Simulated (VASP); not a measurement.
# VClO (P1) in VASP: single point with PBE

Aim: the single point of VClO with PBE.

All numbers are computed with VASP 6.6.1; they aren't measurements. Logs are shortened: lines on timing, memory, paths and dates and some standing lists are left out, and cuts for length are marked.

## (1) The cell of the first run

The typed cell holds 6 atoms: a = 3.677 Å, b = 3.345 Å, c = 8.303 Å, α = 86.28°, β = 90.04°, γ = 92.13°.

## (2) Single point, PBE

Input file INCAR:

```
SYSTEM = VClO
PREC = Accurate
ENCUT = 600
EDIFF = 1E-6
ISMEAR = -1
SIGMA = 0.1
LREAL = .FALSE.
LASPH = .TRUE.
NELM = 120
ALGO = Normal
ISIF = 2
LWAVE = .FALSE.
LCHARG = .FALSE.
GGA = PE
NBANDS = 35
GGA_COMPAT = .FALSE.
```

Input file KPOINTS:

```
Automatic mesh
0
Gamma
  5 5 2
  0.5 0 0
```

Input file POSCAR:

```
VClO
1.0
    3.6763080000     -0.0688090000     -0.0000770000
   -0.0616090000      3.3424190000      0.1083560000
   -0.0001710000      0.2700890000      8.2988850000
V O Cl
2 2 2
Direct
    0.2645740000      0.2611860000      0.1241850000
    0.7842420000      0.7182210000      0.8864880000
    0.2502670000      0.7789890000      0.9612040000
    0.7688180000      0.2837700000      0.0311210000
    0.1988030000      0.7383390000      0.3358690000
    0.7519150000      0.2512190000      0.6902690000
```

Potentials or basis: VASP PAW PBE potentials, release 64 (V_sv, O, Cl).

On the command line:

```sh
$ cat potpaw_PBE.64/V_sv/POTCAR potpaw_PBE.64/O/POTCAR potpaw_PBE.64/Cl/POTCAR > POTCAR
$ mpirun -np 1 vasp_std > vasp.out
```

OUTCAR:

```text
SYSTEM = VClO
   PREC = Accurate
   ENCUT = 600
   EDIFF = 1E-6
   ISMEAR = -1
   LREAL = .FALSE.
   LASPH = .TRUE.
   NELM = 120
   ISIF = 2
   GGA = PE

 ion  position               nearest neighbor table
   1  0.265  0.261  0.124-   4 1.98   4 2.01   3 2.13   3 2.17   5 2.40   5 2.47
   2  0.784  0.718  0.886-   4 1.82   3 1.83   3 2.08   4 2.31   6 2.33   6 2.34
   3  0.250  0.779  0.961-   2 1.83   2 2.08   1 2.13   1 2.17
   4  0.769  0.284  0.031-   2 1.82   1 1.98   1 2.01   2 2.31
   5  0.199  0.738  0.336-   1 2.40   1 2.47
   6  0.752  0.251  0.690-   2 2.33   2 2.34

  LATTYP: Found a triclinic cell.
 ALAT       =     3.3447423613
 B/A-ratio  =     2.4824868388
 C/A-ratio  =     1.0993229050
 COS(alpha) =     0.0006502366
 COS(beta)  =     0.0371177068
 COS(gamma) =     0.0648845528

  Lattice vectors:

 A1 = (   0.0616090000,  -3.3424190000,  -0.1083560000)
 A2 = (   0.0001710000,  -0.2700890000,  -8.2988850000)
 A3 = (   3.6763080000,  -0.0688090000,  -0.0000770000)

Analysis of symmetry for initial positions (statically):
=====================================================================
 Subroutine PRICEL returns:
 Original cell was already a primitive cell.

 Routine SETGRP: Setting up the symmetry group for a
 triclinic supercell.

 Subroutine GETGRP returns: Found  1 space group operations
 (whereof  1 operations were pure point group operations)
 out of a pool of  2 trial point group operations.

The static configuration has the point symmetry C_1 .

Analysis of symmetry for dynamics (positions and initial velocities):
=====================================================================
 Subroutine PRICEL returns:
 Original cell was already a primitive cell.

 Routine SETGRP: Setting up the symmetry group for a
 triclinic supercell.

 Subroutine GETGRP returns: Found  1 space group operations
 (whereof  1 operations were pure point group operations)
 out of a pool of  2 trial point group operations.

The dynamic configuration has the point symmetry C_1 .

 Subroutine INISYM returns: Found  1 space group operations
 (whereof  1 operations are pure point group operations),
 and found     1 'primitive' translations

----------------------------------------------------------------------------------------

                                     Primitive cell

  volume of cell :     101.8320

  direct lattice vectors                    reciprocal lattice vectors
     3.676308000 -0.068809000 -0.000077000     0.272105998  0.005020698 -0.000157793
    -0.061609000  3.342419000  0.108356000     0.005607446  0.299603970 -0.009750560
    -0.000171000  0.270089000  8.298885000    -0.000070690 -0.003911791  0.120625424

  length of vectors
     3.676951889  3.344742361  8.303278891     0.272152359  0.299815036  0.120688856

  position of ions in fractional coordinates (direct lattice)
     0.264574000  0.261186000  0.124185000
     0.784242000  0.718221000  0.886488000
     0.250267000  0.778989000  0.961204000
     0.768818000  0.283770000  0.031121000
     0.198803000  0.738339000  0.335869000
     0.751915000  0.251219000  0.690269000

  ion indices of the primitive-cell ions
   primitive index   ion index
                 1           1
                 2           2
                 3           3
                 4           4
                 5           5
                 6           6

----------------------------------------------------------------------------------------

 KPOINTS: Automatic mesh

Automatic generation of k-mesh.
 Grid dimensions read from file:
 generate k-points for:    5    5    2

 Generating k-lattice:

  Cartesian coordinates                     Fractional coordinates (reciprocal lattice)
     0.054421200  0.001004140 -0.000031559     0.200000000 -0.000000000  0.000000000
     0.001121489  0.059920794 -0.001950112     0.000000000  0.200000000 -0.000000000
    -0.000035345 -0.001955895  0.060312712    -0.000000000  0.000000000  0.500000000

  Length of vectors
     0.054430472  0.059963007  0.060344428

  Shift w.r.t. Gamma in fractional coordinates (k-lattice)
     0.500000000  0.000000000  0.000000000

 Subroutine IBZKPT returns following result:
 ===========================================

 Found     26 irreducible k-points:

 Following reciprocal coordinates:
            Coordinates               Weight
  0.100000  0.000000  0.000000      2.000000
  0.300000  0.000000 -0.000000      2.000000
  0.500000  0.000000  0.000000      1.000000
  0.100000  0.200000  0.000000      2.000000
  0.300000  0.200000 -0.000000      2.000000
  0.500000  0.200000  0.000000      2.000000
[... 16 lines left out ...]
  0.300000  0.400000  0.500000      2.000000
  0.500000  0.400000  0.500000      2.000000
 [... further k-points ...]
   k-points           NKPTS =     26   k-points in BZ     NKDIM =     26   number of bands    NBANDS=     35
   number of dos      NEDOS =    301   number of ions     NIONS =      6
   total plane-waves  NPLWV =  58800
   dimension x,y,z NGX =    30 NGY =   28 NGZ =   70
   dimension x,y,z NGXF=    60 NGYF=   56 NGZF=  140
   ions per type =               2   2   2
   NGX,Y,Z   is equivalent  to a cutoff of  13.56, 13.92, 14.02 a.u.
   NGXF,Y,Z  is equivalent  to a cutoff of  27.13, 27.83, 28.03 a.u.
 SYSTEM =  VClO
   PREC   = accura    normal or accurate (medium, high low for compatibility)
   ISTART =      0    job   : 0-new  1-cont  2-samecut
   ICHARG =      2    charge: 1-file 2-atom 10-const
   ISPIN  =      1    spin polarized calculation?
   LNONCOLLINEAR =      F non collinear calculations
   LSORBIT =      F    spin-orbit coupling
   LASPH  =      T    aspherical Exc in radial PAW
   ENCUT  =  600.0 eV  44.10 Ry    6.64 a.u.   7.34  6.68 16.58*2*pi/ulx,y,z
   NELM   =    120;   NELMIN=  2; NELMDL= -5     # of ELM steps
   EDIFF  = 0.1E-05   stopping-criterion for ELM
   LREAL  =      F    real-space projection
   EDIFFG = 0.1E-04   stopping-criterion for IOM
   NSW    =      0    number of steps for IOM
   IBRION =     -1    ionic relax: 0-MD 1-quasi-New 2-CG
   NFREE  =      0    steps in history (QN), initial steepest desc. (CG)
   ISIF   =      2    stress and relaxation
   ISYM   =      2    0-nonsym 1-usesym 2-fastsym
   POTIM  = 0.5000    time-step for ionic-motion
   TEBEG  =    0.0;   TEEND  =   0.0 temperature during run
   PSTRESS=    0.0 pullay stress
   NELECT =      52.0000    total number of electrons
   NUPDOWN=      -1.0000    fix difference up-down
   EMIN   =  10.00;   EMAX   =-10.00  energy-range for DOS
   EFERMI =   0.00;   METHOD = LEGACY
   ISMEAR =    -1;   SIGMA  =   0.10  broadening in eV -4-tet -1-fermi 0-gaus
   EFERMI_NEDOS =   21; number of points for ismear=-14 and -15
   IALGO  =     38    algorithm
   IMIX   =      4    mixing-type and parameters
     AMIX     =   0.40;   BMIX     =  1.00
     AMIX_MAG =   1.60;   BMIX_MAG =  1.00
  volume/ion in A,a.u.               =      16.97       114.53
  Fermi-wavevector in a.u.,A,eV,Ry     =   1.308523  2.472749 23.296325  1.712232
  Thomas-Fermi vector in A             =   2.439184
   LORBIT       =      0    0 simple, 1 ext, 2 COOP (PROOUT), +10 PAW based schemes
   GGA     = PE    functional components
   LHFCALC =     F    Hartree Fock is set to
   AEXX    =    0.0000 exact exchange contribution
   IVDW    =     0    specifies the selected vdW correction
   LEPSILON=     F    determine dielectric tensor
   LRPA    =     F    only Hartree local field effects (RPA)
 non-spin polarized calculation
  energy-cutoff  :      600.00
  volume of cell :      101.83
 maximum number of plane-waves:      3409
 NGX is ok and might be reduce to    30
   NGX = 15   NGY = 13   NGZ = 33

 number of electron      52.0000001 magnetization

 Free energy of the ion-electron system (eV)
  ---------------------------------------------------
  ext. energy  EPLUGINS =         0.00000000
  ---------------------------------------------------
  free energy    TOTEN  =       -40.74654741 eV

  energy without entropy =      -40.41403831  energy(sigma->0) =      -40.58029286

 E-fermi :   4.7898     XC(G=0):  -9.5711

 val. band max:        4.7892204665   @ k =   0.3000   0.2000   0.5000
 cond. band min:       4.7990454337   @ k =   0.1000   0.2000   0.5000
 fundamental gap:      0.0098249672
 Fermi energy:         4.7897519507

 k-point     1 :       0.1000    0.0000    0.0000
  band No.  band energies     occupation
      1     -60.7038      2.00000
      2     -60.5224      2.00000
      3     -34.6993      2.00000
      4     -34.6408      2.00000
      5     -34.4684      2.00000
      6     -34.4326      2.00000
[... 27 lines left out ...]
     34       7.7580      0.00000
     35       8.4817      0.00000

 k-point     2 :       0.3000    0.0000   -0.0000
  band No.  band energies     occupation
      1     -60.7026      2.00000
      2     -60.5220      2.00000
      3     -34.7206      2.00000
      4     -34.6470      2.00000
      5     -34.4904      2.00000
      6     -34.4275      2.00000
[... 27 lines left out ...]
     34       7.8604      0.00000
     35       9.9804      0.00000

 k-point     3 :       0.5000    0.0000    0.0000
  band No.  band energies     occupation
      1     -60.7018      2.00000
      2     -60.5217      2.00000
      3     -34.7344      2.00000
      4     -34.6516      2.00000
      5     -34.5011      2.00000
      6     -34.4250      2.00000
[... 27 lines left out ...]
     34       7.7811      0.00000
     35      10.8128      0.00000
[... 723 lines left out ...]
 k-point    23 :       0.3000    0.4000    0.5000
  band No.  band energies     occupation
      1     -60.6984      2.00000
      2     -60.5187      2.00000
      3     -34.7176      2.00000
      4     -34.7027      2.00000
      5     -34.4765      2.00000
      6     -34.4424      2.00000
[... 27 lines left out ...]
     34       7.7857      0.00000
     35      11.1033      0.00000

 k-point    24 :       0.5000    0.4000    0.5000
  band No.  band energies     occupation
      1     -60.6979      2.00000
      2     -60.5182      2.00000
      3     -34.7270      2.00000
      4     -34.7114      2.00000
      5     -34.4795      2.00000
      6     -34.4430      2.00000
[... 27 lines left out ...]
     34       7.9472      0.00000
     35      10.6995      0.00000

 [... further k-points ...]

------------------------ aborting loop because EDIFF is reached ----------------------------------------

  FORCE on cell =-STRESS in cart. coord.  units (eV):
  Direction    XX          YY          ZZ          XY          YZ          ZX
  --------------------------------------------------------------------------------------
  -------------------------------------------------------------------------------------
  Total        0.2685367     -0.4194745     -0.1479887      0.9471765     -3.0445642      0.7540263
  in kB        4.2250328     -6.5998190     -2.3283860     14.9024413    -47.9017791     11.8635043
  external PRESSURE =      -1.5677241 kB  Pullay stress =       0.0000000 kB

 VOLUME and BASIS-vectors are now :
 -----------------------------------------------------------------------------
  energy-cutoff  :      600.00
  volume of cell :      101.83
      direct lattice vectors                 reciprocal lattice vectors
     3.676308000 -0.068809000 -0.000077000     0.272105998  0.005020698 -0.000157793
    -0.061609000  3.342419000  0.108356000     0.005607446  0.299603970 -0.009750560
    -0.000171000  0.270089000  8.298885000    -0.000070690 -0.003911791  0.120625424

 POSITION                                       TOTAL-FORCE (eV/Angst)
 -----------------------------------------------------------------------------------
      0.95654      0.88833      1.05888        -0.160437     -0.188285     -0.383242
      2.83871      2.58606      7.43463        -0.828511      1.204106     -0.637041
      0.87190      2.84610      8.06131         1.270706      0.558549      0.091241
      2.80892      0.90398      0.28896        -0.515917     -1.877489      2.353167
      0.68532      2.54487      2.86733         0.257204     -0.017352     -0.948312
      2.74868      0.97437      5.75563        -0.023045      0.320471     -0.475814
 -----------------------------------------------------------------------------------
    total drift:                                0.000691      0.000350      0.002370

  FREE ENERGIE OF THE ION-ELECTRON SYSTEM (eV)
  ---------------------------------------------------
  free  energy   TOTEN  =       -40.7465474139 eV

  energy  without entropy=      -40.4140383070  energy(sigma->0) =      -40.58029286
```

Wall time 3.4 min (1 thread of Intel Xeon 8481C, shared host); peak memory 0.28 GiB.

What came out:

| Property | Result |
| --- | --- |
| Free energy | -40.7465 eV |
| Pressure | -0.2 GPa |
| Largest force | 3.054 eV/Å |
| Band gap on the k mesh | zero (bands 26 and 27 overlap by 0.25 eV) |

Forces on the atoms (eV/Å):
```
V   -0.160 -0.188 -0.383
V   -0.829  1.204 -0.637
O    1.271  0.559  0.091
O   -0.516 -1.877  2.353
Cl   0.257 -0.017 -0.948
Cl  -0.023  0.320 -0.476
```

Stress tensor (GPa, compression positive):
```
 0.42  1.49  1.19
 1.49 -0.66 -4.79
 1.19 -4.79 -0.23
```

Levels at points of the mesh, in eV from the Fermi level:
```csv
k point,band 23,band 24,band 25,band 26,band 27,band 28,band 29,band 30
"(0.50, 0.00, 0.00)",-3.92,-3.57,-0.61,-0.35,0.02,0.18,0.36,0.66
"(0.50, 0.00, 0.50)",-3.66,-3.56,-0.62,-0.36,-0.01,0.16,0.33,0.64
```

Caveat: the k points lie up to 0.38 Å⁻¹ apart; the run has no spin polarisation; semilocal functionals often make such compounds metallic where correlation or magnetic order opens a gap, which also shifts bond lengths; forces of over 1 eV/Å act on the atoms, so gaps and moduli don't describe the material at rest. With open d or f shells a metallic result of PBE can be an artefact of self-interaction; +U or a hybrid may open a gap.
